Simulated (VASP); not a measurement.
# SrSnBH (P3m1) in VASP: further runs

The runs below take SrSnBH through single point, with PBE.

Everything below comes from runs of VASP 6.6.1. Logs are shortened: lines on timing, memory, paths and dates and some standing lists are left out, and cuts for length are marked.

## 1. The structure

The structure is trigonal, space group P3m1 (No. 156). The conventional cell has a = 4.296 Å, b = 4.296 Å, c = 4.975 Å, α = 90.00°, β = 90.00°, γ = 120.00°. Around Sr (site symmetry 3m) lie 3 H at 2.50 Å. Sn (site symmetry 3m) is surrounded by 3 B at 2.59 Å. H (site symmetry 3m) is surrounded by 1 B at 1.67 Å. Around B (site symmetry 3m) lie 1 H at 1.67 Å.

The cell was built by a generator and needn't be a form met in nature.

## 2. Single point, PBE

Input file INCAR:

```
ALGO = Normal
EDIFF = 1E-6
ENCUT = 520
GGA = PE
ISIF = 2
ISMEAR = -1
LASPH = T
LCHARG = F
LREAL = F
LWAVE = F
NBANDS = 22
NELM = 80
PREC = Accurate
SIGMA = 0.1
```

Input file KPOINTS:

```
k-points
0
Gamma
  5 5 4
```

Input file POSCAR:

```
SrSnBH
1.0
    4.2960660000      0.0000000000      0.0000000000
   -2.1480330000      3.7205070000      0.0000000000
    0.0000000000      0.0000000000      4.9748470000
Sr Sn H B
1 1 1 1
Direct
    0.0000000000      0.0000000000      0.0000000000
    0.3333000000      0.6667000000      0.4521000000
    0.6667000000      0.3333000000      0.9366000000
    0.6667000000      0.3333000000      0.6006000000
```

Potentials or basis: VASP PAW PBE potentials, release 64 (Sr_sv, Sn_d, H, B).

On the command line:

```console
cat potpaw_PBE.64/Sr_sv/POTCAR potpaw_PBE.64/Sn_d/POTCAR potpaw_PBE.64/H/POTCAR potpaw_PBE.64/B/POTCAR > POTCAR
mpirun -np 1 vasp_std > vasp.out
```

OUTCAR:

```text
EDIFF = 1E-6
   ENCUT = 520
   GGA = PE
   ISIF = 2
   ISMEAR = -1
   LASPH = T
   LREAL = F
   NELM = 80
   PREC = Accurate

 ion  position               nearest neighbor table
   1  0.000  0.000  0.000-   3 2.50   3 2.50   3 2.50   4 3.18   4 3.18   4 3.18   2 3.35   2 3.35
                             2 3.35   2 3.69   2 3.69   2 3.69
   2  0.333  0.667  0.452-   4 2.59   4 2.59   4 2.59   1 3.35   1 3.35   1 3.35   1 3.69   1 3.69
                             1 3.69
   3  0.667  0.333  0.937-   1 2.50   1 2.50   1 2.50
   4  0.667  0.333  0.601-   2 2.59   2 2.59   2 2.59   1 3.18   1 3.18   1 3.18

  LATTYP: Found a hexagonal cell.
 ALAT       =     4.2960660000
 C/A-ratio  =     1.1580005987

  Lattice vectors:

 A1 = (   4.2960660000,   0.0000000000,   0.0000000000)
 A2 = (  -2.1480330000,   3.7205070000,   0.0000000000)
 A3 = (   0.0000000000,   0.0000000000,   4.9748470000)

Analysis of symmetry for initial positions (statically):
=====================================================================
 Subroutine PRICEL returns:
 Original cell was already a primitive cell.

 Routine SETGRP: Setting up the symmetry group for a
 hexagonal supercell.

 Subroutine GETGRP returns: Found  2 space group operations
 (whereof  2 operations were pure point group operations)
 out of a pool of 24 trial point group operations.

The static configuration has the point symmetry C_1h.

Analysis of symmetry for dynamics (positions and initial velocities):
=====================================================================
 Subroutine PRICEL returns:
 Original cell was already a primitive cell.

 Routine SETGRP: Setting up the symmetry group for a
 hexagonal supercell.

 Subroutine GETGRP returns: Found  2 space group operations
 (whereof  2 operations were pure point group operations)
 out of a pool of 24 trial point group operations.

The dynamic configuration has the point symmetry C_1h.

 Subroutine INISYM returns: Found  2 space group operations
 (whereof  2 operations are pure point group operations),
 and found     1 'primitive' translations

----------------------------------------------------------------------------------------

                                     Primitive cell

  volume of cell :      79.5157

  direct lattice vectors                    reciprocal lattice vectors
     4.296066000  0.000000000  0.000000000     0.232771098  0.134390286  0.000000000
    -2.148033000  3.720507000  0.000000000     0.000000000  0.268780572  0.000000000
     0.000000000  0.000000000  4.974847000     0.000000000  0.000000000  0.201011207

  length of vectors
     4.296066000  4.296070077  4.974847000     0.268780827  0.268780572  0.201011207

  position of ions in fractional coordinates (direct lattice)
     0.000000000  0.000000000  0.000000000
     0.333300000  0.666700000  0.452100000
     0.666700000  0.333300000  0.936600000
     0.666700000  0.333300000  0.600600000

  ion indices of the primitive-cell ions
   primitive index   ion index
                 1           1
                 2           2
                 3           3
                 4           4

----------------------------------------------------------------------------------------

 KPOINTS: k-points

Automatic generation of k-mesh.
 Grid dimensions read from file:
 generate k-points for:    5    5    4

 Generating k-lattice:

  Cartesian coordinates                     Fractional coordinates (reciprocal lattice)
     0.046554220  0.026878057  0.000000000     0.200000000  0.000000000  0.000000000
     0.000000000  0.053756114  0.000000000     0.000000000  0.200000000  0.000000000
     0.000000000  0.000000000  0.050252802     0.000000000  0.000000000  0.250000000

  Length of vectors
     0.053756165  0.053756114  0.050252802

  Shift w.r.t. Gamma in fractional coordinates (k-lattice)
     0.000000000  0.000000000  0.000000000

 Subroutine IBZKPT returns following result:
 ===========================================

 Found     33 irreducible k-points:

 Following reciprocal coordinates:
            Coordinates               Weight
  0.000000  0.000000  0.000000      1.000000
  0.200000  0.000000  0.000000      4.000000
 -0.200000  0.200000  0.000000      2.000000
  0.400000 -0.000000  0.000000      4.000000
 -0.400000  0.400000  0.000000      2.000000
  0.200000  0.200000  0.000000      2.000000
[... 16 lines left out ...]
  0.400000  0.400000  0.250000      4.000000
 -0.400000 -0.200000  0.250000      4.000000
 [... further k-points ...]
   k-points           NKPTS =     33   k-points in BZ     NKDIM =     33   number of bands    NBANDS=     22
   number of dos      NEDOS =    301   number of ions     NIONS =      4
   total plane-waves  NPLWV =  40960
   dimension x,y,z NGX =    32 NGY =   32 NGZ =   40
   dimension x,y,z NGXF=    64 NGYF=   64 NGZF=   80
   ions per type =               1   1   1   1
   NGX,Y,Z   is equivalent  to a cutoff of  12.38, 12.38, 13.37 a.u.
   NGXF,Y,Z  is equivalent  to a cutoff of  24.77, 24.77, 26.73 a.u.
 SYSTEM =  unknown system
   PREC   = accura    normal or accurate (medium, high low for compatibility)
   ISTART =      0    job   : 0-new  1-cont  2-samecut
   ICHARG =      2    charge: 1-file 2-atom 10-const
   ISPIN  =      1    spin polarized calculation?
   LNONCOLLINEAR =      F non collinear calculations
   LSORBIT =      F    spin-orbit coupling
   LASPH  =      T    aspherical Exc in radial PAW
   ENCUT  =  520.0 eV  38.22 Ry    6.18 a.u.   7.99  7.99  9.25*2*pi/ulx,y,z
   NELM   =     80;   NELMIN=  2; NELMDL= -5     # of ELM steps
   EDIFF  = 0.1E-05   stopping-criterion for ELM
   LREAL  =      F    real-space projection
[... 7 lines left out ...]
   TEBEG  =    0.0;   TEEND  =   0.0 temperature during run
   PSTRESS=    0.0 pullay stress
   NELECT =      28.0000    total number of electrons
   NUPDOWN=      -1.0000    fix difference up-down
   EMIN   =  10.00;   EMAX   =-10.00  energy-range for DOS
   EFERMI =   0.00;   METHOD = LEGACY
   ISMEAR =    -1;   SIGMA  =   0.10  broadening in eV -4-tet -1-fermi 0-gaus
   EFERMI_NEDOS =   21; number of points for ismear=-14 and -15
   IALGO  =     38    algorithm
   IMIX   =      4    mixing-type and parameters
     AMIX     =   0.40;   BMIX     =  1.00
     AMIX_MAG =   1.60;   BMIX_MAG =  1.00
  volume/ion in A,a.u.               =      19.88       134.15
  Fermi-wavevector in a.u.,A,eV,Ry     =   1.156050  2.184618 18.183524  1.336451
  Thomas-Fermi vector in A             =   2.292673
   LORBIT       =      0    0 simple, 1 ext, 2 COOP (PROOUT), +10 PAW based schemes
   GGA     = PE    functional components
   LHFCALC =     F    Hartree Fock is set to
   AEXX    =    0.0000 exact exchange contribution
   IVDW    =     0    specifies the selected vdW correction
   LEPSILON=     F    determine dielectric tensor
   LRPA    =     F    only Hartree local field effects (RPA)
 non-spin polarized calculation
  energy-cutoff  :      520.00
  volume of cell :       79.52
 maximum number of plane-waves:      2158
   NGX = 15   NGY = 15   NGZ = 19

 number of electron      28.0000005 magnetization

 Free energy of the ion-electron system (eV)
  ---------------------------------------------------
  ext. energy  EPLUGINS =         0.00000000
  ---------------------------------------------------
  free energy    TOTEN  =       -15.51152314 eV

  energy without entropy =      -15.50864157  energy(sigma->0) =      -15.51008236

 E-fermi :   4.4111     XC(G=0):  -9.4008

 val. band max:        4.2310987415   @ k =   0.0000   0.0000   0.5000
 cond. band min:       4.6270659848   @ k =   0.0000   0.0000   0.5000
 fundamental gap:      0.3959672433
 Fermi energy:         4.4111472906

 k-point     1 :       0.0000    0.0000    0.0000
  band No.  band energies     occupation
      1     -31.1948      2.00000
      2     -16.7045      2.00000
      3     -16.7045      2.00000
      4     -16.6626      2.00000
      5     -16.6626      2.00000
      6     -16.6563      2.00000
[... 14 lines left out ...]
     21       8.7910      0.00000
     22       8.7914      0.00000

 k-point     2 :       0.2000    0.0000    0.0000
  band No.  band energies     occupation
      1     -31.1912      2.00000
      2     -16.7053      2.00000
      3     -16.6987      2.00000
      4     -16.6661      2.00000
      5     -16.6630      2.00000
      6     -16.6531      2.00000
[... 14 lines left out ...]
     21       9.5741      0.00000
     22       9.9193      0.00000

 k-point     3 :      -0.2000    0.2000    0.0000
  band No.  band energies     occupation
      1     -31.1912      2.00000
      2     -16.7053      2.00000
      3     -16.6987      2.00000
      4     -16.6662      2.00000
      5     -16.6630      2.00000
      6     -16.6531      2.00000
[... 14 lines left out ...]
     21       9.5734      0.00000
     22       9.9196      0.00000

 k-point     4 :       0.4000   -0.0000    0.0000
  band No.  band energies     occupation
      1     -31.1853      2.00000
      2     -16.7071      2.00000
      3     -16.6897      2.00000
      4     -16.6717      2.00000
      5     -16.6631      2.00000
      6     -16.6474      2.00000
[... 14 lines left out ...]
     21      10.5183      0.00000
     22      11.4444      0.00000

 k-point     5 :      -0.4000    0.4000    0.0000
  band No.  band energies     occupation
      1     -31.1853      2.00000
      2     -16.7071      2.00000
      3     -16.6897      2.00000
      4     -16.6717      2.00000
      5     -16.6631      2.00000
      6     -16.6474      2.00000
[... 14 lines left out ...]
     21      10.5177      0.00000
     22      11.4442      0.00000

 k-point     6 :       0.2000    0.2000    0.0000
  band No.  band energies     occupation
      1     -31.1864      2.00000
      2     -16.7040      2.00000
      3     -16.6938      2.00000
      4     -16.6695      2.00000
      5     -16.6642      2.00000
      6     -16.6487      2.00000
[... 14 lines left out ...]
     21       9.8626      0.00000
     22      10.7516      0.00000

 k-point     7 :      -0.2000    0.4000    0.0000
  band No.  band energies     occupation
      1     -31.1864      2.00000
      2     -16.7040      2.00000
      3     -16.6938      2.00000
      4     -16.6695      2.00000
      5     -16.6642      2.00000
      6     -16.6488      2.00000
[... 324 lines left out ...]
      6     -16.6471      2.00000
[... 14 lines left out ...]
     21      10.1114      0.00000
     22      10.7843      0.00000

 k-point    21 :       0.2000   -0.4000    0.2500
  band No.  band energies     occupation
      1     -31.1861      2.00000
      2     -16.7043      2.00000
      3     -16.6939      2.00000
      4     -16.6688      2.00000
      5     -16.6653      2.00000
      6     -16.6471      2.00000
[... 14 lines left out ...]
     21      10.1109      0.00000
     22      10.7845      0.00000

 k-point    22 :       0.4000    0.2000    0.2500
  band No.  band energies     occupation
      1     -31.1832      2.00000
      2     -16.7030      2.00000
      3     -16.6918      2.00000
      4     -16.6700      2.00000
      5     -16.6661      2.00000
      6     -16.6446      2.00000
[... 14 lines left out ...]
     21      10.4658      0.00000
     22      11.0757      0.00000

 k-point    23 :       0.4000    0.4000    0.2500
  band No.  band energies     occupation
      1     -31.1832      2.00000
      2     -16.7030      2.00000
      3     -16.6918      2.00000
      4     -16.6700      2.00000
      5     -16.6661      2.00000
      6     -16.6446      2.00000
[... 14 lines left out ...]
     21      10.4659      0.00000
     22      11.0755      0.00000

 k-point    24 :      -0.4000   -0.2000    0.2500
  band No.  band energies     occupation
      1     -31.1832      2.00000
      2     -16.7030      2.00000
      3     -16.6918      2.00000
      4     -16.6700      2.00000
      5     -16.6661      2.00000
      6     -16.6446      2.00000
[... 14 lines left out ...]
     21      10.4665      0.00000
     22      11.0761      0.00000

 [... further k-points ...]

------------------------ aborting loop because EDIFF is reached ----------------------------------------

  FORCE on cell =-STRESS in cart. coord.  units (eV):
  Direction    XX          YY          ZZ          XY          YZ          ZX
  --------------------------------------------------------------------------------------
  -------------------------------------------------------------------------------------
  Total       -3.5444935     -3.5463497     -3.1489615     -0.0015997      0.0002194     -0.0003801
  in kB      -71.4187049    -71.4561057    -63.4490512     -0.0322335      0.0044216     -0.0076593
  external PRESSURE =     -68.7746206 kB  Pullay stress =       0.0000000 kB

 VOLUME and BASIS-vectors are now :
 -----------------------------------------------------------------------------
  energy-cutoff  :      520.00
  volume of cell :       79.52
      direct lattice vectors                 reciprocal lattice vectors
     4.296066000  0.000000000  0.000000000     0.232771098  0.134390286  0.000000000
    -2.148033000  3.720507000  0.000000000     0.000000000  0.268780572  0.000000000
     0.000000000  0.000000000  4.974847000     0.000000000  0.000000000  0.201011207

 POSITION                                       TOTAL-FORCE (eV/Angst)
 -----------------------------------------------------------------------------------
      0.00000      0.00000      0.00000         0.000068     -0.000040     -0.765882
     -0.00021      2.48046      2.24913         0.001933     -0.001116      0.888621
      2.14825      1.24004      4.65944        -0.000501      0.000289     -1.714929
      2.14825      1.24004      2.98789        -0.001500      0.000866      1.592191
 -----------------------------------------------------------------------------------
    total drift:                                0.000003     -0.000010     -0.000426

  FREE ENERGIE OF THE ION-ELECTRON SYSTEM (eV)
  ---------------------------------------------------
  free  energy   TOTEN  =       -15.5115231425 eV

  energy  without entropy=      -15.5086415720  energy(sigma->0) =      -15.51008236
```

Wall time 29 s (1 thread of AMD EPYC 9R45 (Zen 5), shared host); peak memory 0.21 GiB.

What came out:

```
Free energy            : -15.5115 eV
Pressure               : -6.9 GPa
Largest force          : 1.715 eV/Å
Band gap on the k mesh : 0.40 eV, direct
```

Forces on the atoms (eV/Å):
```
Sr   0.000  0.000 -0.766
Sn   0.002 -0.001  0.889
H   -0.001  0.000 -1.715
B   -0.002  0.001  1.592
```

Levels at points of the mesh, in eV from the valence-band top:
```tsv
k point	band 10	band 11	band 12	band 13	band 14	band 15	band 16	band 17	band 18	band 19
(0.00, 0.00, 0.00)	-9.54	-4.65	-1.93	-0.71	-0.71	0.69	3.11	3.12	3.57	4.34
(0.00, 0.00, 0.50)	-8.90	-6.26	-0.25	-0.25	0.00	0.40	1.76	1.76	2.77	3.01
```

Caveat: spin-orbit coupling is left out, which moves the levels of the heavy elements; an odd mesh through Γ misses points on the zone boundary, where band edges often lie; forces of over 1 eV/Å show positions far from the minimum, so gaps and moduli don't describe the material at rest.

## 3. Single point, PBE, non-collinear spin, zero start, spin-orbit coupling

Input file INCAR:

```
PREC = Accurate
ENCUT = 520
EDIFF = 1E-6
ISMEAR = -1
SIGMA = 0.1
LREAL = F
LASPH = T
NELM = 150
ALGO = Normal
ISIF = 2
LWAVE = F
LCHARG = T
MAGMOM = 0 0 0 0 0 0 0 0 0 0 0 0
LORBIT = 11
LSORBIT = T
GGA_COMPAT = F
LORBMOM = T
GGA = PE
LVHAR = T
NBANDS = 42
```

Input file KPOINTS:

```
regular mesh
0
Gamma
  5 5 4
```

POSCAR is that of step 2.

Potentials or basis: VASP PAW PBE potentials, release 64 (Sr_sv, Sn_d, H, B).

On the command line:

```console
cat potpaw_PBE.64/Sr_sv/POTCAR potpaw_PBE.64/Sn_d/POTCAR potpaw_PBE.64/H/POTCAR potpaw_PBE.64/B/POTCAR > POTCAR
mpirun -np 1 vasp_ncl > vasp.out
```

Run time: 4.4 min. Hardware: 1 thread of AMD EPYC 9R45 (Zen 5), shared host; peak memory 0.52 GiB.

It converged, with:

```
Free energy                                           : -15.6517 eV
Pressure                                              : -6.9 GPa
Largest force                                         : 1.715 eV/Å
Net moment                                            : 0.00 μB per cell
Valence electrons inside the program's atomic spheres : Sr 8.02; Sn 12.30; H 0.51; B 1.50
```

Forces on the atoms (eV/Å):
```
Sr   0.000  0.000 -0.763
Sn   0.002 -0.001  0.889
H    0.000  0.000 -1.715
B   -0.001  0.001  1.589
```

Stress tensor (GPa, compression positive):
```
-7.13  0.00  0.00
 0.00 -7.13  0.00
 0.00  0.00 -6.37
```

Moments on the atoms (μB; x, y, z):
```
Sr  0.00 0.00 0.00
Sn  0.00 0.00 0.00
H   0.00 0.00 0.00
B   0.00 0.00 0.00
```

Caveat: forces of over 1 eV/Å show positions far from the minimum, so gaps and moduli don't describe the material at rest.

## 4. Single point, PBE, collinear spin, typed start

Input file INCAR:

```
ALGO = Normal
EDIFF = 1E-7
ENCUT = 520
GGA = PE
ISIF = 2
ISMEAR = -1
ISPIN = 2
LASPH = True
LCHARG = True
LELF = True
LORBIT = 11
LREAL = False
LVHAR = True
LWAVE = False
MAGMOM = 1 1 3 3
NBANDS = 26
NELM = 150
PREC = Accurate
SIGMA = 0.1
```

Input file KPOINTS:

```
k-points
0
Gamma
  5 5 4
```

POSCAR is that of step 3.

On the command line:

```console
cat potpaw_PBE.64/Sr_sv/POTCAR potpaw_PBE.64/Sn_d/POTCAR potpaw_PBE.64/H/POTCAR potpaw_PBE.64/B/POTCAR > POTCAR
mpirun -np 1 vasp_std > vasp.out
```

Run time: 98 s. Hardware: 1 thread of AMD EPYC 9R45 (Zen 5), shared host; peak memory 0.27 GiB.

Results (log left out):

| Quantity | Value |
| --- | --- |
| Free energy | -15.5115 eV |
| Pressure | -6.9 GPa |
| Largest force | 1.715 eV/Å |
| Band gap on the k mesh | 0.40 eV, direct |
| Net moment | 0.00 μB per cell |
| Valence electrons inside the program's atomic spheres | Sr 8.00; Sn 12.30; H 0.51; B 1.50 |

Forces in eV/Å, atoms in the order of the input:
```
Sr   0.000  0.000 -0.766
Sn   0.002 -0.001  0.889
H   -0.001  0.000 -1.715
B   -0.002  0.001  1.592
```

Stress tensor (GPa, compression positive):
```
-7.14  0.00  0.00
 0.00 -7.14  0.00
 0.00  0.00 -6.34
```

Levels at points of the mesh, in eV from the valence-band top:
Spin up:
```
           k point  band 11  band 12  band 13  band 14  band 15  band 16  band 17  band 18
(0.00, 0.00, 0.00)    -4.65    -1.93    -0.71    -0.71     0.69     3.11     3.12     3.57
(0.00, 0.00, 0.50)    -6.26    -0.25    -0.25     0.00     0.40     1.76     1.76     2.77
```
Spin down:
| k point | band 11 | band 12 | band 13 | band 14 | band 15 | band 16 | band 17 | band 18 |
| --- | --- | --- | --- | --- | --- | --- | --- | --- |
| (0.00, 0.00, 0.00) | -4.65 | -1.93 | -0.71 | -0.71 | 0.69 | 3.11 | 3.12 | 3.57 |
| (0.00, 0.00, 0.50) | -6.26 | -0.25 | -0.25 | 0.00 | 0.40 | 1.76 | 1.76 | 2.77 |

Caveat: spin-orbit coupling is left out, which moves the levels of the heavy elements; an odd mesh through Γ misses points on the zone boundary, where band edges often lie; forces of over 1 eV/Å show positions far from the minimum, so gaps and moduli don't describe the material at rest.

## 5. Summary

```tsv
spin	gap on the mesh (eV)	pressure (GPa)	moment (μB)	largest force (eV/Å)
off	0.40	-6.9	-	1.71
non-collinear, zero start, SOC	-	-6.9	0.00	1.72
collinear, typed start	0.40	-6.9	0.00	1.72
```

Alike in all rows: task single point; level PBE; potentials or basis VASP PAW PBE potentials, release 64 (Sr_sv, Sn_d, H, B); cell as given; k mesh 5 × 5 × 4; cutoff (eV) 520; smearing fermi-dirac 0.1 eV.

Caveats: forces of over 1 eV/Å show positions far from the minimum, so gaps and moduli don't describe the material at rest; spin-orbit coupling is left out, which moves the levels of the heavy elements (some runs); an odd mesh through Γ misses points on the zone boundary, where band edges often lie (some runs).

Total energies depend on the potentials used, so only differences within one code and one set of settings carry meaning.
